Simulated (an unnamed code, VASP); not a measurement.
# AgHgBr3 in two plane-wave programs, part 2 of 2

Aim: how closely do two programs agree when they are given the same cell, functional and k mesh? The cell is invented: As first built, before any earlier steps moved the atoms: it takes the CsHgBr3 structure with some of its atoms replaced by other elements, volume scaled by an estimate. It may not be a known or stable phase. The cell is taken from a series of runs on this material, whose earlier steps may have relaxed or scaled it; both programs get it as it stands.

VASP 6.6.1 and the unnamed code.

So far: Set-up; VASP: zone-centre phonons, PBEsol with D3(BJ).

## 3. The unnamed code: zone-centre phonons, PBEsol with D3(BJ)

Level of this step: the unnamed code beside VASP: Kohn-Sham DFT, plane waves, PBEsol with D3(BJ) (unnamed code).

The unnamed code runs on its default PAW (the set named soft_2) files.

The same cell, functional, mesh and smearing now go to the unnamed code, which takes its cutoff from its data sets.

Contents of input.yaml:

```yaml
crystal:
  lattice:
    - [5.3618733194, 0.0, 0.0]
    - [0.0, 5.3618733194, 0.0]
    - [0.0, 0.0, 5.3618733194]
  atoms:
    - { symbol: Hg, position: [0.5, 0.5, 0.5] }
    - { symbol: Ag, position: [0.0, 0.0, 0.0] }
    - { symbol: Br, position: [0.0, 0.5, 0.5] }
    - { symbol: Br, position: [0.5, 0.0, 0.5] }
    - { symbol: Br, position: [0.5, 0.5, 0.0] }
hamiltonian:
  xc: pbesol
  pseudopotentials: { kind: paw }
  dispersion: d3bj
kpoints:
  mp_grid: { grid: [6, 6, 6] }
scf:
  occupations: { method: methfessel_paxton, width: 0.2 }
phonons:
  method: dfpt
  qpoints: [[0, 0, 0]]
```

Command:

```sh
> dft run input.yaml --threads 4 --pin off --max-ram 9216MiB --backend cpu --events-out ev --progress --plain --runs-dir out
```

Numbers of over 12 decimals in the logs are rounded to 6 here.

The log of the run:

```text
zone centre: on kpoints.mp_grid the ground state, and the responses unless they are solved on pairs of k-points, stand on 64 of the mesh's 216 k-points, reduced under 8 symmetry operations, with k and −k counted as one. Each operation leaves every solved displacement unchanged or reverses it
Engine: dft, x86_64-unknown-linux-gnu
Pseudopotentials: kind: paw
Pseudopotential: Hg, paw, valence charge 20, recommended cutoff 420 eV (normal), Hg.paw
Pseudopotential: Ag, paw, valence charge 19, recommended cutoff 420 eV (normal), Ag.paw
Pseudopotential: Br, paw, valence charge 7, recommended cutoff 420 eV (normal), Br.paw
Functional definition: PBEsol
  exchange = pbesol_x
  correlation = pbesol_c
Crystal: 5 atoms, lattice volume = 154.152 Å³
Basis set: ecut = 420 eV, 2969 PW (Γ), exchange–correlation on 72×72×72 points (8 copies of the dense FFT grid, shifted against one another)
Bands: 36, of which v1, the nominal top of the filled ones, is band 30 counted from 1 (29 counted from 0)
Symmetry: 48 space group operations
k-points: 64 of 216 (irreducible under 8 space group operations)
Non-local potential: Hg, projectors of the file, l = 0: 3, l = 1: 2, l = 2: 2, l = 3: 1
Non-local potential: Ag, projectors of the file, l = 0: 3, l = 1: 2, l = 2: 2, l = 3: 1
Non-local potential: Br, projectors of the file, l = 0: 2, l = 1: 2, l = 2: 2
PAW form: soft (Blöchl's): semilocal exchange-correlation on the pseudo side does not see the compensation charge
PAW frozen core: Hg, regenerated for the run's functional, and the local potential with it (the file was generated under x = pbe(κ = 0.804, μ = 0.219515), c = pbe(β = 0.066725))
PAW frozen core: Ag, regenerated for the run's functional, and the local potential with it (the file was generated under x = pbe(κ = 0.804, μ = 0.219515), c = pbe(β = 0.066725))
PAW frozen core: Br, regenerated for the run's functional, and the local potential with it (the file was generated under x = pbe(κ = 0.804, μ = 0.219515), c = pbe(β = 0.066725))
PAW one-centre angular grid: Hg, 590 points (default); XC on 64 Gauss nodes
PAW one-centre angular grid: Ag, 590 points (default); XC on 64 Gauss nodes
PAW one-centre angular grid: Br, 110 points (default); XC on 64 Gauss nodes
Initial density: superposition of atomic densities (neutral atoms: chi_scale 0, normalization atom), corrected by the library's trained network
Initial wavefunctions: pseudopotential atomic-orbital guess
Functional: x = pbesol(κ = 0.804, μ = 0.123457), c = pbesol(β = 0.046)
SCF iter   1: F=—  HF=-29400.609577 eV  |F-HF|=—  |Δ(HF+E_count)|=         —  Δρ=3.23e-3  dr2=2.07e-2  ethr=1.77e-3  ⟨swp⟩=6.8  Hψ=9931  notcnv=0
preconditioner: auto → Kerker (q_TF=auto, 2.331 Å⁻¹)  [metal: Δε(μ)=0.069 eV  Ē_g=9.513 eV  σ=0.200 eV  W_gap=0.28  n_scr=26 (ndim 8)  ℏωp=19.8 eV  f_vac=0.052  D(μ)=0.94/eV (n_scr^D=0)]
SCF iter   2: F=—  HF=-29400.609259 eV  |F-HF|=—  |Δ(HF+E_count)|=   3.18e-4  S|Δr|=    0.00e0  Δρ=1.72e-3  dr2=7.76e-3  ethr=3.46e-5  ⟨swp⟩=2.8  Hψ=4259  notcnv=0
SCF iter   3: F=—  HF=-29400.607201 eV  |F-HF|=—  |Δ(HF+E_count)|=   2.06e-3  S|Δr|=    0.00e0  Δρ=5.48e-4  dr2=1.07e-3  ethr=1.29e-5  ⟨swp⟩=2.2  Hψ=3287  notcnv=0
SCF iter   4: F=—  HF=-29400.607025 eV  |F-HF|=—  |Δ(HF+E_count)|=   1.75e-4  S|Δr|=    0.00e0  Δρ=2.06e-4  dr2=1.40e-4  ethr=1.78e-6  ⟨swp⟩=2.1  Hψ=3250  notcnv=0
SCF iter   5: F=—  HF=-29400.607020 eV  |F-HF|=—  |Δ(HF+E_count)|=   5.53e-6  S|Δr|=    0.00e0  Δρ=6.35e-5  dr2=1.89e-5  ethr=2.33e-7  ⟨swp⟩=2.1  Hψ=3276  notcnv=0
SCF iter   6: F=—  HF=-29400.607016 eV  |F-HF|=—  |Δ(HF+E_count)|=   3.63e-6  S|Δr|=    0.00e0  Δρ=2.35e-5  dr2=2.49e-6  ethr=3.15e-8  ⟨swp⟩=2.1  Hψ=3519  notcnv=0
SCF iter   7: F=—  HF=-29400.607026 eV  |F-HF|=—  |Δ(HF+E_count)|=   9.22e-6  S|Δr|=    0.00e0  Δρ=1.10e-5  dr2=2.87e-7  ethr=4.14e-9  ⟨swp⟩=2.5  Hψ=3835  notcnv=0
SCF iter   8: F=—  HF=-29400.607026 eV  |F-HF|=—  |Δ(HF+E_count)|=   2.54e-7  S|Δr|=    0.00e0  Δρ=3.92e-6  dr2=2.50e-8  ethr=4.79e-10  ⟨swp⟩=2.2  Hψ=3932  notcnv=0
SCF iter   9: F=—  HF=-29400.607026 eV  |F-HF|=—  |Δ(HF+E_count)|=   2.23e-8  S|Δr|=    0.00e0  Δρ=9.07e-7  dr2=1.64e-9  ethr=4.16e-11  ⟨swp⟩=2.0  Hψ=4026  notcnv=0
SCF iter  10: F=—  HF=-29400.607026 eV  |F-HF|=—  |Δ(HF+E_count)|=   3.70e-9  S|Δr|=    0.00e0  Δρ=2.73e-7  dr2=1.91e-10  ethr=2.74e-12  ⟨swp⟩=2.0  Hψ=3644  notcnv=0
SCF iter  11: F=—  HF=-29400.607026 eV  |F-HF|=—  |Δ(HF+E_count)|=  1.38e-10  S|Δr|=    0.00e0  Δρ=9.94e-8  dr2=2.71e-11  ethr=1.00e-12  ⟨swp⟩=2.0  Hψ=2747  notcnv=0
SCF iter  12: F=-29400.607026 eV  HF=-29400.607026 eV  |F-HF|=1.09e-11  |Δ(HF+E_count)|=  7.28e-12  S|Δr|=    0.00e0  Δρ=3.04e-8  dr2=2.03e-12  ethr=1.00e-12  ⟨swp⟩=11.0  Hψ=11738  notcnv=0
SCF 1 converged in 12 iterations: F = -29400.607026 eV  dr2 = 2.03e-12
  greatest PAW one-centre occupation: 1.000 electrons in one spin orbital (limit 2), on the Ag atom at site 1 (counted from 0), in its partial waves of l = 0
DFPT response loops at Γ: preconditioner auto → Kerker (q_TF=auto, 2.331 Å⁻¹) (partly filled bands, converged f_vac=0.051); β = 1.00, the filter's whole step (`scf.mixing.beta` (0.50) is not read by the response loops under this deck's `scf.mixing.preconditioner`; to damp them name `kerker` or `kerker_dos`, under which they read `scf.mixing.beta`, and type it under 1.00, their step now; both keys bind the ground state too); Broyden in place of MSR1
SCF converged after 12 iterations
Stability not checked: this state was not tested for a lower state beside it, because cold or Methfessel-Paxton smearing, or corrected tetrahedra, fill the levels in a way that the test cannot read (fill_not_monotonic; see scf.lower_state_search)
Free energy (F): -29400.607026 eV
Harris-Foulkes:  -29400.607026 eV  (|F-HF|=1.09e-11)
Internal energy: -29400.602789 eV  (E = F + TS)
E sigma→0 (E₀):  -29400.605966 eV
Entropy (-TS):   -0.004237 eV (-0.847 meV/atom)
Fermi energy:    5.139494 eV
--- Per-component energies (eV) ---
  E_band       = -1030.385295
  E_kinetic    = 1529.574881
  E_local      = -8033.685426  (includes V_loc(G=0)·N_el)
  E_nonlocal   = 378.011797
  E_hartree    = 3395.887684
  E_xc         = -1180.798308
  E_vxc        = -799.054673  (∫ρ·V_xc dr)
  E_paw        = -20249.183894  (= ΣΔE_a)
  E_vpaw       = -897.008423  (= ΣTr[D̂ρ^β])
  E_aug_tail   = 0.001151  (compensation charges beyond the density's cutoff)
  E_ewald      = -5240.115176
  E_disp       = -1.223699  (pairwise vdW)
  E_core_change = 0.928201  (= ΣΔE_core)
  E_smearing   = -0.004237  (= −TS)
  E_closure    = 0.000000  (closes the sum)
  Σ components = -29400.607026   (vs F -29400.607026, Δ=0.00e0)
--- Band table (eV; the first three rows and the last of 64) ---
  k-point 0: bands = [... 26 lower, 3.4383, 3.5750, 3.5750, 3.5750, 3.6712, 5.1476, 11.6635, 11.6635, ... 2 higher]
  k-point 1: bands = [... 26 lower, 3.4400, 3.4400, 3.5721, 3.5721, 4.7329, 5.5921, 10.7190, 11.5760, ... 2 higher]
  k-point 2: bands = [... 26 lower, 3.3758, 3.4225, 3.6226, 3.6226, 6.0185, 6.7656, 9.5438, 11.1026, ... 2 higher]
  k-point 63: bands = [... 26 lower, 4.2060, 4.2060, 5.2150, 5.2150, 5.5061, 9.8251, 9.8251, 9.8251, ... 2 higher]
--- Phonons (Γ-DFPT): 4 representative perturbations + reference, on 64 of 216 k-points (Σ response iterations 12) ---
  k mesh reduced under 8 symmetry operations, with k and −k counted as one. Each operation leaves every solved displacement unchanged or reverses it
  ASR residual: 1.414e-5 → 0.000e0 eV/Å²; symmetrization residual: 1.464e-5 eV/Å²
  pairwise dispersion correction: d3bj (s6 = 1.0, s8 = 2.9491, a1 = 0.4466, a2_bohr = 6.1742), with the weights of each atom's references fixed at the reference crystal's, and the forces and stress that the weights' published response gives there kept as a pressure on the atom's counted neighbours (hamiltonian.dispersion)
  ASR residual per site (eV/Å²): 1.22e-5 5.98e-6 1.41e-5 1.41e-5 1.41e-5
  Γ frequencies (cm⁻¹): -77.27 -77.27 -77.27 -59.55 -59.55 -59.55 0.00 0.00 0.00 35.97 35.97 35.97 193.31 193.31 193.31
  non-analytic LO–TO correction: not included (Born effective charges unavailable; polar crystals: no LO–TO splitting at Γ)
--- Phonons (arbitrary-q DFPT): 1 explicit q-point ---
  q = [0, 0, 0] (of the zone-centre solve; hermiticity 3.32e-6, symmetrization 1.55e-13): -77.27 -77.27 -77.27 -59.55 -59.55 -59.55 -0.00 -0.00 -0.00 35.97 35.97 35.97 193.31 193.31 193.31
  sum rule: each row above includes the acoustic sum rule's correction from the zone centre's row sums; it moved no ω² by more than (0.22 cm⁻¹)²
```

It took 34 s on 4 threads of Intel Xeon Platinum 8488C (Sapphire Rapids), shared host; peak memory 1.4 GiB.

Reading the cycles: dr2 is the Hartree energy of the density residual (eV), the measure of convergence; HF is the Harris–Foulkes estimate of the energy, which meets the free energy F at convergence.

## 4. Side by side

Known differences besides the PAW data sets themselves: the data sets hold 60 valence electrons in the unnamed code (default PAW (the set named soft_2) files) and 44 in VASP; the cutoff is 420 eV in the unnamed code and 400 eV in VASP; the unnamed code makes its cores anew for this functional, VASP keeps those of its PBE data sets; the unnamed code takes the dispersion share of the force constants at frozen C6 weights, VASP differentiates the full forces; VASP uses finite displacements, the unnamed code perturbation theory. Total energies have different zeros and are not compared.

Compared:

| quantity | unnamed code | VASP | difference |
| --- | --- | --- | --- |
| mode 1 to 3 (cm⁻¹) | -77.3 | -66.9 | +15.47 % |
| mode 4 to 6 (cm⁻¹) | -59.5 | -55.3 | +7.76 % |
| mode 10 to 12 (cm⁻¹) | 36.0 | 35.3 | +0.7 |
| mode 13 to 15 (cm⁻¹) | 193.3 | 197.1 | -1.91 % |

## 5. Looking for the cause

The difference is large enough to ask for its cause, so further runs change the set-up of one program at a time, as the table lists.

| run | difference in mode 10 to 12 (cm⁻¹) |
| --- | --- |
| as above | 0.66 |
| VASP with the data sets Hg_sv_GW, Ag_sv_GW and Br_GW and a cutoff of 570 eV | -0.98 |

## 6. What came out

- difference in mode 10 to 12 (zone-centre phonons, PBEsol with D3(BJ)): 0.66 cm⁻¹
- difference in mode 1 to 3 (zone-centre phonons, PBEsol with D3(BJ)): +15.5 %

The difference in mode 10 to 12 is 0.66 cm⁻¹ (zone-centre phonons, PBEsol with D3(BJ)). Among the rows given in per cent, the largest difference of the zone-centre phonons, PBEsol with D3(BJ) pair is in mode 1 to 3, +15.5 %. For zone-centre phonons, PBEsol with D3(BJ): VASP with the data sets Hg_sv_GW, Ag_sv_GW and Br_GW and a cutoff of 570 eV turns the difference in mode 10 to 12 from 0.66 to -0.98 cm⁻¹, so VASP's own sets bracket the unnamed code's value. How closely two codes agree says nothing of how well the functional describes the real material.

[Lines on the potential files, build, host, timing and source positions are cut from VASP's logs without a mark.]

[Logs are printed without paths, hosts, clocks, repeated set-up lines and the standing remarks that a program may print on its own settings, such as how far it seeks lower states.]

[Hosts, paths, dates, database ids (printed as entryN), source tags and the programs' standing remarks are cut or masked in the printed files.]
